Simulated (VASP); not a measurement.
# From one sheet to two: 1T-CdI2 monolayer

What are the lattice, gap and band positions of 1T-CdI2 monolayer, and what does a second sheet change?

Calculated with VASP 6.6.1; optB86b-vdW; plane waves and PAW (Cd, I), in the first sound run; inputs show where later runs differ.

This is a report of a sequence of runs, with most program output left out.

## 1. Set-up

The cell holds 3 atoms: 1 Cd and 2 I. Its edges and angles: a = 4.330 Å, b = 4.330 Å, c = 22.000 Å, α = 90.0°, β = 90.0°, γ = 120.0°. Vacuum lies along c.

## 2. Relaxing the monolayer

The sheet's cell relaxes in its plane with the atoms, while the vacuum is kept.

File INCAR:

```
SYSTEM = CdI2
PREC = Normal
ENCUT = 360
EDIFF = 1E-06
NELM = 120
ISMEAR = 0
SIGMA = 0.03
LREAL = .FALSE.
ALGO = Normal
GGA = MK
AGGAC = 0
LUSE_VDW = .TRUE.
PARAM1 = 0.1234
PARAM2 = 1
LASPH = .TRUE.
NBANDS = 19
LORBIT = 11
LWAVE = .FALSE.
LCHARG = .FALSE.
KPAR = 4
IBRION = 2
NSW = 50
ISIF = 3
EDIFFG = -0.015
POTIM = 0.4
IDIPOL = 3
LDIPOL = .TRUE.
DIPOL = 0.5 0.5 0.5
LATTICE_CONSTRAINTS = .TRUE. .TRUE. .FALSE.
```

File POSCAR:

```
CdI2
1.0
    4.3300000000      0.0000000000      0.0000000000
   -2.1650000000      3.7498899984      0.0000000000
    0.0000000000      0.0000000000     22.0000000000
Cd I
1 2
Direct
    0.0000000000      0.0000000000      0.5000000000
    0.3333333333      0.6666666667      0.4181818182
    0.6666666667      0.3333333333      0.5818181818
```

File KPOINTS:

```
Automatic mesh
0
Gamma
9 9 1
0 0 0
```

The projector-augmented-wave data sets are Cd and I (PBE family, release 64).

On the command line:

```console
$ mpirun -np 4 vasp_std
```

The job ended after 4.4 min (4 MPI ranks of Intel Xeon 6975P-C (Granite Rapids), shared host; peak memory 1.9 GiB; 17 min of CPU time).

The gap is read on the k-mesh alone, so it is an upper bound where the band edges lie off the mesh. The PAW data sets were made with PBE, which is usual practice but a small mismatch for other functionals. The run keeps the 12 symmetry operations of its start, so it cannot find a distortion of lower symmetry.

Step by step:

```
step  energy less that of the first step (eV)  largest force (eV/Å)  pressure (GPa)  volume (Å³)
   1                                   0.0000                0.4135           -0.69       357.21
   2                                  -0.0492                0.2119           -0.30       343.62
   3                                  -0.0560                0.0985           -0.06       337.14
   4                                  -0.0560                0.0911           -0.05       336.74
   5                                  -0.0569                0.0784           -0.04       337.32
   6                                  -0.0587                0.0396           -0.03       339.05
   7                                  -0.0590                0.0396            0.00       342.53
   8                                  -0.0594                0.0056           -0.01       341.04
```

```
cell as run  before  after  change
      a (Å)   4.330  4.231  -2.3 %
      b (Å)   4.330  4.231  -2.3 %
```

The atoms that moved most (Å, along periodic axes as changes of fractional coordinates times the final cell, across vacuum about the mean position):

```
atom     dx     dy      dz  length
  I3  0.000  0.000  -0.056   0.056
  I2  0.000  0.000   0.056   0.056
```

The relaxed structure:

```xyz
3
Lattice="4.2308 0.0000 0.0000 -2.1154 3.6640 0.0000 0.0000 0.0000 22.0000" Properties=species:S:1:pos:R:3
Cd    0.0000    0.0000   11.0000
I     0.0000    2.4427    9.2555
I     2.1154    1.2213   12.7445
```

Numbers from this step:

```
electronic steps               : 88
electrons                      : 26
free energy (TOTEN)            : 1.653 eV
Fermi energy                   : -3.640 eV
metallic                       : no
dipole moment                  : 0, 0, 0 e·Å
gap on the k-mesh              : 2.405 eV
least direct gap on the k-mesh : 2.634 eV
```

The run ended after 8 ionic steps, 0.059 eV below its first step, once forces and stress met EDIFFG = -0.015.

## 3. A second relaxation

The plane waves were chosen for the start cell, so the relaxation is repeated from its end.

Changes to INCAR since step 2:

```diff
@@ -21,3 +21,3 @@
 IBRION = 2
-NSW = 50
+NSW = 30
 ISIF = 3
```

File POSCAR:

```
CdI2
1.0
    4.2308359872      0.0000000000      0.0000000000
   -2.1154179936      3.6640114442      0.0000000000
    0.0000000000      0.0000000000     22.0000000000
Cd I
1 2
Direct
    0.0000000000      0.0000000000      0.5000000000
    0.3333333333      0.6666666667      0.4207051214
    0.6666666667      0.3333333333      0.5792948786
```

KPOINTS is that of step 2.

On the command line:

```console
$ mpirun -np 4 vasp_std
```

Wall time 50 s (4 MPI ranks); peak memory 1.9 GiB; 3.1 min of CPU time.

Little changed from the start: no atom moved by 0.005 Å and no cell edge by 0.1 %.

This step gave:

* electronic steps: 20
* free energy (TOTEN): 1.661 eV
* Fermi energy: -3.637 eV

The start already met the threshold, so nothing moved.

## 4. Potential and states of the slab

A static run writes the electrostatic potential without exchange and correlation (LVHAR), which is flat in the vacuum and gives the level to count from. The dipole correction cancels the field that unlike faces would set up across the vacuum.

File INCAR:

```
SYSTEM = CdI2
PREC = Normal
ENCUT = 360
EDIFF = 1E-06
NELM = 120
ISMEAR = 0
SIGMA = 0.03
LREAL = .FALSE.
ALGO = Fast
GGA = MK
AGGAC = 0
LUSE_VDW = .TRUE.
PARAM1 = 0.1234
PARAM2 = 1
LASPH = .TRUE.
NBANDS = 19
LORBIT = 11
LWAVE = .FALSE.
LCHARG = .TRUE.
IDIPOL = 3
LDIPOL = .TRUE.
DIPOL = 0.5 0.5 0.5
LVHAR = .TRUE.
LVACPOTAV = .TRUE.
NEDOS = 1500
LELF = .TRUE.
```

POSCAR is that of step 3.

KPOINTS is that of step 3.

File KPOINTS_OPT:

```
Line mode
14
Line-mode
Reciprocal
  0.00000000   0.00000000   0.00000000 GAMMA
  0.50000000   0.00000000   0.00000000 M

  0.50000000   0.00000000   0.00000000 M
  0.33333333   0.33333333   0.00000000 K

  0.33333333   0.33333333   0.00000000 K
  0.00000000   0.00000000   0.00000000 GAMMA
```

On the command line:

```console
$ mpirun -np 4 vasp_std
```

Elapsed: 25 s, on 4 MPI ranks; peak memory 1 GiB; 91 s of CPU time.

Numbers from this step:

| Property | Result |
| --- | --- |
| electronic steps | 21 |
| Fermi energy | -3.639 eV |
| least gap on mesh and path | 2.350 eV |
| least direct gap on mesh and path | 2.590 eV |
| vacuum levels | 2.607, 2.607 eV |
| ionisation potentials of the upper and lower face | 6.381, 6.381 eV |
| electron affinities of the upper and lower face | 4.031, 4.031 eV |

The electronic bands at the labelled points (eV, zero at the valence-band top; v1 is the highest filled band, c1 the lowest empty one):

```csv
point,v4,v3,v2,v1,c1,c2,c3,c4
Γ,-0.28,-0.28,0.00,0.00,2.78,4.54,5.40,5.44
0.54 of the way,-1.33,-0.92,-0.66,-0.11,3.08,5.05,5.91,6.16
M,-1.56,-1.30,-0.52,-0.24,2.35,5.05,6.09,6.25
0.54 of the way,-1.91,-1.65,-0.66,-0.52,2.80,5.76,6.13,6.62
K,-2.32,-2.06,-0.66,-0.66,2.97,5.98,5.98,7.44
0.54 of the way,-1.62,-0.88,-0.52,-0.40,3.31,5.48,5.63,6.26
Γ,-0.28,-0.28,0.00,0.00,2.78,4.54,5.40,5.44
```

Of the projections kept (Cd, I), the largest for each band there; the rest of the weight can lie on other orbitals:

```
point      v4      v3      v2      v1       c1      c2      c3       c4
    Γ  I 0.96  I 0.96  I 0.93  I 0.93   I 0.53  I 0.53  I 0.92   I 0.66
    M  I 0.93  I 0.92  I 0.92  I 0.93  Cd 0.58  I 0.64  I 0.52   I 0.72
    K  I 0.87  I 0.90  I 0.93  I 0.93  Cd 0.51  I 0.61  I 0.61  Cd 0.55
    Γ  I 0.96  I 0.96  I 0.93  I 0.93   I 0.53  I 0.53  I 0.92   I 0.66
```

Zero at the Fermi level. Planar average of the electrostatic potential against height:

```
height (Å)  planar average of the electrostatic potential (eV)
         0                                                6.25
         1                                                6.25
         2                                                6.25
         3                                                6.25
         4                                                6.25
         5                                                6.25
         6                                                6.24
         7                                                6.17
         8                                                4.93
         9                                               -8.87
        10                                               -2.55
        11                                              -0.485
        12                                               -2.55
        13                                               -8.87
        14                                                4.93
        15                                                6.17
        16                                                6.24
        17                                                6.25
        18                                                6.25
        19                                                6.25
        20                                                6.25
        21                                                6.25
```

Density of states in the PAW spheres, an atom over height of the layer and energy from the Fermi level.

Ten even steps from '0' (0.00 states/eV) to '9' (1.93 states/eV), each cell a mean:
```
000
000
101
303
919
818
404
303
404
404
202
101
202
202
000
010
333
232
000
000
000
000
```
Columns: height of the layer (Å) from 9.3 to 12.7; rows upwards: energy from the Fermi level (eV) from -4.9 to 0.5.

ELF in the ca plane at fractional y = 0.000, with atoms of Cd within 0.2 Å of it. It is the smooth field of the valence electrons, not physical close to the nuclei.

Ten even steps from '0' (0.00) to '9' (0.83), each cell a mean:
```
00000000000000000000112100121100000000000000
00000000000000000012212222221221100000000000
00000000000000012355542222223555421000000000
00000000000000124688874211247888753100000000
00000000000000246899997311368999874210000000
00000000000000246899997411379999975210000000
00000000000000135799986311258999864100000000
00000000001000013567753211135776532000000000
00000000000000001123321222222332210000000000
00000000000000000000112210221110000000000000
00000000000000000000012100021100000000000000
```
Columns run along c (16.0 Å, from fractional 0.10 to 0.82 of the cell), rows up along a (4.2 Å). Atoms in or near the plane, at fractional coordinates: Cd at (0.50, 0.00).

Valence density in the ca plane at fractional y = 0.000, with atoms of Cd within 0.2 Å of it. It is the smooth field of the valence electrons, not physical close to the nuclei.

Ten steps, logarithmic in the rise over the least value, from '0' (0.0 e/Å³) to '9' (8.1 e/Å³), each cell a mean:
```
00000000000000000000124799742100000000000000
00000000000000000001113577532110000000000000
00000000000000000011222333322211000000000000
00000000000000000122222111122222100000000000
00000000000000000123332111123332100000000000
00000000000000000123332111123332100000000000
00000000000000000122322111122322100000000000
00000000000000000112222222222221100000000000
00000000000000000011122455422111000000000000
00000000000000000000124688742100000000000000
00000000000000000000125899852100000000000000
```
Columns run along c (16.0 Å, from fractional 0.10 to 0.82 of the cell), rows up along a (4.2 Å). Atoms in or near the plane, at fractional coordinates: Cd at (0.50, 0.00).

The map of layer states is cut here 0.5 eV above the Fermi level, so it leaves out the states above that, and it starts at -5 eV, leaving out a taller peak below that would set the scale.

The vacuum level lies 6.38 eV above the highest filled level at the upper face; both faces agree, as the slab has next to no dipole.

The program found no field-free point at its default tolerance, but its printed level agrees with the flat part of the planar average.

## 5. The slab in a field, field -0.1

A field across the slab, with the atoms held, gives the electronic response: the dipole changes linearly with the field, and the energy has a linear term from the slab's own dipole and a quadratic one from its polarisability.

Changes to INCAR since step 4:

```diff
@@ -18,3 +18,4 @@
 LWAVE = .FALSE.
-LCHARG = .TRUE.
+LCHARG = .FALSE.
+KPAR = 4
 IDIPOL = 3
@@ -22,5 +23,2 @@
 DIPOL = 0.5 0.5 0.5
-LVHAR = .TRUE.
-LVACPOTAV = .TRUE.
-NEDOS = 1500
-LELF = .TRUE.
+EFIELD = -0.1
```

POSCAR is that of step 4.

KPOINTS is that of step 4.

On the command line:

```console
$ mpirun -np 4 vasp_std
```

Elapsed: 55 s, on 4 MPI ranks; peak memory 1.9 GiB; 3.4 min of CPU time.

Numbers from this step:

```yaml
electronic_steps: 22
free_energy_toten: 1.658 eV
fermi_energy: -3.605 eV
dipole_moment: 0, 0, -0.04722 e·Å
gap_on_the_k_mesh: 2.404 eV
least_direct_gap_on_the_k_mesh: 2.633 eV
```

VASP counts the dipole in electrons times Å, so a positive number points the physical dipole along −c. A positive EFIELD is likewise a physical field along −c.

Energy at zero smearing: 1.65840 eV.

## 6. The slab in a field, field 0.1

Changes to INCAR since step 5:

```diff
@@ -23,2 +23,2 @@
 DIPOL = 0.5 0.5 0.5
-EFIELD = -0.1
+EFIELD = 0.1
```

POSCAR is that of step 5.

KPOINTS is that of step 5.

On the command line:

```console
$ mpirun -np 4 vasp_std
```

Run time: 55 s. Hardware: 4 MPI ranks; peak memory 1.8 GiB; 3.4 min of CPU time.

Numbers from this step:

```yaml
fermi_energy: -3.607 eV
dipole_moment: 0, 0, 0.04722 e·Å
```

Energy at zero smearing: 1.65840 eV.

## 7. With spin-orbit coupling

This step: optB86b-vdW, spin-orbit coupling; plane waves and PAW (Cd, I) (VASP 6.6.1).

For heavy elements spin-orbit coupling shifts the highest filled levels.

Changes to INCAR since step 6:

```diff
@@ -15,4 +15,7 @@
 LASPH = .TRUE.
-NBANDS = 19
-LORBIT = 11
+LNONCOLLINEAR = .TRUE.
+MAGMOM = 0 0 0 0 0 0 0 0 0
+NBANDS = 38
+GGA_COMPAT = .FALSE.
+LSORBIT = .TRUE.
 LWAVE = .FALSE.
@@ -23,2 +26 @@
 DIPOL = 0.5 0.5 0.5
-EFIELD = 0.1
```

POSCAR is that of step 6.

KPOINTS is that of step 6.

KPOINTS_OPT is that of step 4.

On the command line:

```console
$ mpirun -np 4 vasp_ncl
```

The job ended after 3 min (4 MPI ranks; peak memory 3.3 GiB).

Numbers from this step:

- electronic steps: 25
- free energy (TOTEN): 1.355 eV
- Fermi energy: -3.295 eV
- least gap on mesh and path: 2.032 eV
- least direct gap on mesh and path: 2.412 eV
- dipole moment: 0, 0, 0 e·Å

On-site spin-orbit energy by atom:

| atom | on-site spin-orbit energy (eV) |
| --- | --- |
| Cd1 | -0.056 |
| I2 | -0.280 |
| I3 | -0.280 |

The electronic bands at the labelled points (eV, zero at the valence-band top; v1 is the highest filled band, c1 the lowest empty one):

```
          point     v4     v3     v2     v1    c1    c2    c3    c4
              Γ  -0.26  -0.26   0.00   0.00  2.46  2.46  4.19  4.19
0.54 of the way  -0.99  -0.99  -0.33  -0.33  2.76  2.76  4.70  4.70
              M  -1.09  -1.09  -0.38  -0.38  2.03  2.03  4.71  4.71
0.54 of the way  -1.09  -1.09  -0.69  -0.69  2.47  2.47  5.42  5.42
              K  -1.03  -1.03  -0.88  -0.88  2.63  2.63  5.61  5.61
0.54 of the way  -0.80  -0.80  -0.56  -0.56  2.99  2.99  5.11  5.11
              Γ  -0.26  -0.26   0.00   0.00  2.46  2.46  4.19  4.19
```

On this path the gap is indirect, 2.03 eV, with the valence top at Γ and the conduction bottom at M. The least direct gap is 2.41 eV.

## 8. A rigid stacking

This step: optB86b-vdW; plane waves and PAW (Cd, I) (VASP 6.6.1).

System of this step: bilayer of 1T-CdI2 monolayer. The cell holds 6 atoms: 2 Cd and 4 I. Cell: a = 4.231 Å, b = 4.231 Å, c = 27.078 Å, α = 90.0°, β = 90.0°, γ = 120.0°. upper sheet same orientation, shifted by (0.00, 0.00). Vacuum lies along c.

Two rigid sheets are set at a typed distance in several high-symmetry stackings, to find where to start. The upper sheet is shifted or turned in the plane and never flipped over.

File INCAR:

```
SYSTEM = CdI2
PREC = Normal
ENCUT = 360
EDIFF = 1E-05
NELM = 120
ISMEAR = 0
SIGMA = 0.03
LREAL = .FALSE.
ALGO = Fast
GGA = MK
AGGAC = 0
LUSE_VDW = .TRUE.
PARAM1 = 0.1234
PARAM2 = 1
LASPH = .TRUE.
NBANDS = 32
LORBIT = 11
LWAVE = .FALSE.
LCHARG = .FALSE.
KPAR = 4
IDIPOL = 3
LDIPOL = .TRUE.
DIPOL = 0.5 0.5 0.5
```

File POSCAR:

```
CdI2
1.0
    4.2308359872      0.0000000000      0.0000000000
   -2.1154179936      3.6640114442      0.0000000000
    0.0000000000      0.0000000000     27.0779493168
Cd I
2 4
Direct
    0.0000000000      0.0000000000      0.3783332000
    0.0000000000      0.0000000000      0.6216668000
    0.3333333300      0.6666666700      0.3139085600
    0.6666666700      0.3333333300      0.4427578500
    0.3333333300      0.6666666700      0.5572421500
    0.6666666700      0.3333333300      0.6860914400
```

KPOINTS is that of step 7.

On the command line:

```console
$ mpirun -np 4 vasp_std
```

Run time: 43 s. Hardware: 4 MPI ranks; peak memory 2.1 GiB; 2.8 min of CPU time.

Numbers from this step:

- electronic steps: 14
- electrons: 52
- free energy (TOTEN): 3.101 eV
- Fermi energy: -1.955 eV
- gap on the k-mesh: 2.274 eV
- least direct gap on the k-mesh: 2.444 eV

Force by atom:

```
atom  x (eV/Å)  y (eV/Å)  z (eV/Å)   size
 Cd1     0.000     0.000    -0.016  0.016
 Cd2     0.000     0.000     0.016  0.016
  I3     0.000     0.000    -0.009  0.009
  I4     0.000     0.000    -0.138  0.138
  I5     0.000     0.000     0.138  0.138
  I6     0.000     0.000     0.009  0.009
```

Energy at zero smearing: 3.10112 eV.

## 9. A rigid stacking

INCAR is that of step 8.

File POSCAR:

```
CdI2
1.0
    4.2308359872      0.0000000000      0.0000000000
   -2.1154179936      3.6640114442      0.0000000000
    0.0000000000      0.0000000000     27.0779493168
Cd I
2 4
Direct
    0.0000000000      0.0000000000      0.3783332000
    0.3333333300      0.6666666700      0.6216668000
    0.3333333300      0.6666666700      0.3139085600
    0.6666666700      0.3333333300      0.4427578500
    0.6666666700      0.3333333300      0.5572421500
    0.0000000000      1.0000000000      0.6860914400
```

KPOINTS is that of step 8.

On the command line:

```console
$ mpirun -np 4 vasp_std
```

Run time: 59 s. Hardware: 4 MPI ranks; peak memory 2.1 GiB.

Energy at zero smearing: 3.73134 eV.

## 10. A rigid stacking

INCAR is that of step 9.

File POSCAR:

```
CdI2
1.0
    4.2308359872      0.0000000000      0.0000000000
   -2.1154179936      3.6640114442      0.0000000000
    0.0000000000      0.0000000000     27.0779493168
Cd I
2 4
Direct
    0.0000000000      0.0000000000      0.3783332000
    0.6666666700      0.3333333300      0.6216668000
    0.3333333300      0.6666666700      0.3139085600
    0.6666666700      0.3333333300      0.4427578500
    1.0000000000      0.0000000000      0.5572421500
    0.3333333300      0.6666666700      0.6860914400
```

KPOINTS is that of step 9.

On the command line:

```console
$ mpirun -np 4 vasp_std
```

The job ended after 41 s (4 MPI ranks; peak memory 2.1 GiB; 2.7 min of CPU time).

Energy at zero smearing: 3.11053 eV.

## 11. A rigid stacking

INCAR is that of step 10.

File POSCAR:

```
CdI2
1.0
    4.2308359872      0.0000000000      0.0000000000
   -2.1154179936      3.6640114442      0.0000000000
    0.0000000000      0.0000000000     27.0779493168
Cd I
2 4
Direct
    0.0000000000      0.0000000000      0.3783332000
    0.0000000000      0.0000000000      0.6216668000
    0.3333333300      0.6666666700      0.3139085600
    0.6666666700      0.3333333300      0.4427578500
    0.6666666700      0.3333333300      0.5572421500
    0.3333333300      0.6666666700      0.6860914400
```

KPOINTS is that of step 10.

On the command line:

```console
$ mpirun -np 4 vasp_std
```

Run time: 57 s. Hardware: 4 MPI ranks; peak memory 2.1 GiB; 3.7 min of CPU time.

Energy at zero smearing: 3.75015 eV.

## 12. A rigid stacking

INCAR is that of step 11.

File POSCAR:

```
CdI2
1.0
    4.2308359872      0.0000000000      0.0000000000
   -2.1154179936      3.6640114442      0.0000000000
    0.0000000000      0.0000000000     27.0779493168
Cd I
2 4
Direct
    0.0000000000      0.0000000000      0.3783332000
    0.3333333300      0.6666666700      0.6216668000
    0.3333333300      0.6666666700      0.3139085600
    0.6666666700      0.3333333300      0.4427578500
    0.0000000000      1.0000000000      0.5572421500
    0.6666666700      0.3333333300      0.6860914400
```

KPOINTS is that of step 11.

On the command line:

```console
$ mpirun -np 4 vasp_std
```

Run time: 58 s. Hardware: 4 MPI ranks; peak memory 2.1 GiB.

Energy at zero smearing: 3.10159 eV.

(Part 1 of 2 ends here.)

[Lines on the potential files, build, host, timing and source positions are cut from VASP's logs without a mark.]

[Logs are printed without paths, hosts, clocks, repeated set-up lines and the standing remarks that a program may print on its own settings, such as how far it seeks lower states.]

[Hosts, paths, dates, database ids (printed as entryN), source tags and the programs' standing remarks are cut or masked in the printed files.]

[Runs that stopped without an error message from VASP are left out.]

[In band tables of VASP the shares of atoms and orbitals are scaled to a sum of 1 inside the atoms' spheres.]
